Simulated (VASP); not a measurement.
Method: PBE GGA, VASP's PBE PAW potentials (set 64) (plane waves; VASP).

Input for VASP

### POSCAR
```
BaTiO3
1
    3.7921737443     0.0000000000     0.0000000000
    0.0000000000     3.7921737443     0.0000000000
    0.0000000000    -0.0000000000     3.7920239429
Ba Ti O
1 1 3
Direct
  0.0000000000   0.0000000000   0.9929397093
  0.5000000000   0.5000000000   0.4934715281
  0.5000000000   0.5000000000   0.9926216854
  0.0000000000   0.5000000000   0.4924835386
  0.5000000000   0.0000000000   0.4924835386
```

INCAR:
```
ALGO=Normal
EDIFF=1E-6
EDIFFG=-0.02
ENCUT=620
GGA=PE
IBRION=2
ISIF=3
ISMEAR=0
LASPH=T
LCHARG=F
LMAXMIX=4
LREAL=F
LWAVE=F
NELM=100
NSW=40
PREC=Accurate
PSTRESS=450
SIGMA=0.05
SYSTEM=BaTiO3
```

File KPOINTS:
```
Automatic mesh
0
Gamma
6 6 6
0 0 0
```

POTCAR, in this order: Ba_sv Ti_sv O (PBE.64 set). Program: vasp_std.

The resulting files:

**OSZICAR**
```
       N       E                     dE             d eps       ncg     rms          rms(c)
DAV:   1     0.508594160595E+03    0.50859E+03   -0.24254E+04  1920   0.212E+03
DAV:   2     0.299945116939E+01   -0.50559E+03   -0.49543E+03  2352   0.546E+02
DAV:   3    -0.466306765663E+02   -0.49630E+02   -0.48707E+02  2696   0.159E+02
DAV:   4    -0.489921235660E+02   -0.23614E+01   -0.23603E+01  2808   0.310E+01
DAV:   5    -0.490503537972E+02   -0.58230E-01   -0.58228E-01  2584   0.420E+00    0.290E+01
DAV:   6    -0.384747123250E+02    0.10576E+02   -0.64865E+01  2696   0.858E+01    0.117E+01
DAV:   7    -0.386728198597E+02   -0.19811E+00   -0.76372E+00  2384   0.218E+01    0.815E+00
DAV:   8    -0.386821526387E+02   -0.93328E-02   -0.11379E+00  2592   0.113E+01    0.192E+00
DAV:   9    -0.386646602324E+02    0.17492E-01   -0.22781E-01  2592   0.486E+00    0.807E-01
DAV:  10    -0.386685104406E+02   -0.38502E-02   -0.11610E-01  2432   0.242E+00    0.785E-01
DAV:  11    -0.386614493778E+02    0.70611E-02   -0.50461E-02  2736   0.177E+00    0.144E-01
DAV:  12    -0.386613592414E+02    0.90136E-04   -0.21021E-03  2408   0.503E-01    0.288E-02
DAV:  13    -0.386613884127E+02   -0.29171E-04   -0.28220E-04  2744   0.134E-01    0.343E-02
DAV:  14    -0.386613802450E+02    0.81676E-05   -0.66277E-05  2752   0.714E-02    0.674E-03
DAV:  15    -0.386613807816E+02   -0.53653E-06   -0.29702E-06  1856   0.166E-02
   1 F= -.23345236E+02 E0= -.23345236E+02  d E =-.233452E+02
```

OUTCAR:
```
------------------------ aborting loop because EDIFF is reached ----------------------------------------
  FORCE on cell =-STRESS in cart. coord.  units (eV):
  Direction    XX          YY          ZZ          XY          YZ          ZX
  --------------------------------------------------------------------------------------
  Total       15.3236139     15.3236139     15.3302986      0.0000000      0.0000000      0.0000000
  in kB      450.2194569    450.2194569    450.4158578      0.0000000      0.0000000      0.0000000
  external PRESSURE =       0.2849239 kB  Pullay stress =     450.0000000 kB
  volume of cell :       54.53
      direct lattice vectors                 reciprocal lattice vectors
     3.792173744  0.000000000  0.000000000     0.263700998  0.000000000  0.000000000
     0.000000000  3.792173744  0.000000000     0.000000000  0.263700998  0.000000000
     0.000000000  0.000000000  3.792023943     0.000000000  0.000000000  0.263711415
 POSITION                                       TOTAL-FORCE (eV/Angst)
 -----------------------------------------------------------------------------------
      0.00000      0.00000      3.76525        -0.000000     -0.000000     -0.001679
      1.89609      1.89609      1.87126        -0.000000      0.000000     -0.016031
      1.89609      1.89609      3.76405         0.000000     -0.000000      0.012244
      0.00000      1.89609      1.86751        -0.000000     -0.000000      0.002733
      1.89609      0.00000      1.86751        -0.000000     -0.000000      0.002733
 -----------------------------------------------------------------------------------
    total drift:                                0.000000     -0.000000      0.000074
  FREE ENERGIE OF THE ION-ELECTRON SYSTEM (eV)
  ---------------------------------------------------
  free  energy   TOTEN  =       -38.6613807816 eV

  energy  without entropy=      -38.6613807816  energy(sigma->0) =      -38.66138078
  enthalpy is  TOTEN    =       -23.3452362412 eV   P V=       15.3161445403

 reached required accuracy - stopping structural energy minimisation
```
(Selected blocks of OUTCAR.)

### OUTCAR
```
 val. band max:        5.2376228047   @ k =   0.0000   0.0000   0.0000

 cond. band min:       7.2265585160   @ k =   0.0000   0.0000   0.0000


 Fermi energy:         5.5346176164

 k-point     1 :       0.0000    0.0000    0.0000
  band No.  band energies     occupation
      1     -50.7457      2.00000
      2     -27.0703      2.00000
      3     -27.0702      2.00000
      4     -27.0702      2.00000
      5     -19.3829      2.00000
      6     -12.0084      2.00000
      7     -11.4901      2.00000
      8     -11.4899      2.00000
      9      -4.5751      2.00000
     10      -4.5751      2.00000
     11      -4.5749      2.00000
     12       3.0825      2.00000
     13       3.0825      2.00000
     14       3.0826      2.00000
     15       3.8004      2.00000
     16       3.8004      2.00000
     17       3.8007      2.00000
     18       5.2375      2.00000
     19       5.2375      2.00000
     20       5.2376      2.00000
     21       7.2266      0.00000
     22       7.2270      0.00000
     23       7.2270      0.00000
     24      10.1394      0.00000

 k-point     2 :       0.1667    0.0000    0.0000
  band No.  band energies     occupation
      1     -50.7450      2.00000
      2     -27.1004      2.00000
      3     -27.0691      2.00000
      4     -27.0690      2.00000
      5     -19.3140      2.00000
      6     -12.1237      2.00000
      7     -11.4749      2.00000
      8     -11.3925      2.00000
      9      -4.5084      2.00000
     10      -4.5081      2.00000
     11      -4.3657      2.00000
     12       2.4787      2.00000
     13       2.8997      2.00000
     14       2.9000      2.00000
     15       3.4807      2.00000
     16       3.4886      2.00000
     17       3.4894      2.00000
     18       4.5015      2.00000
     19       5.0056      2.00000
     20       5.0059      2.00000
     21       7.2851      0.00000
     22       7.9092      0.00000
     23       7.9093      0.00000
     24      10.2709      0.00000
...
```

Unless said otherwise, spin-orbit coupling is left out, though it shifts the bands of the heavy elements here.

The compound is BaTiO3 perovskite, started from the polar tetragonal structure and relaxed first under an external pressure of 45 GPa. At this pressure the tetragonal distortion has all but vanished: the cell is cubic to within the convergence of the relaxation, though it is still run in the tetragonal symmetry.
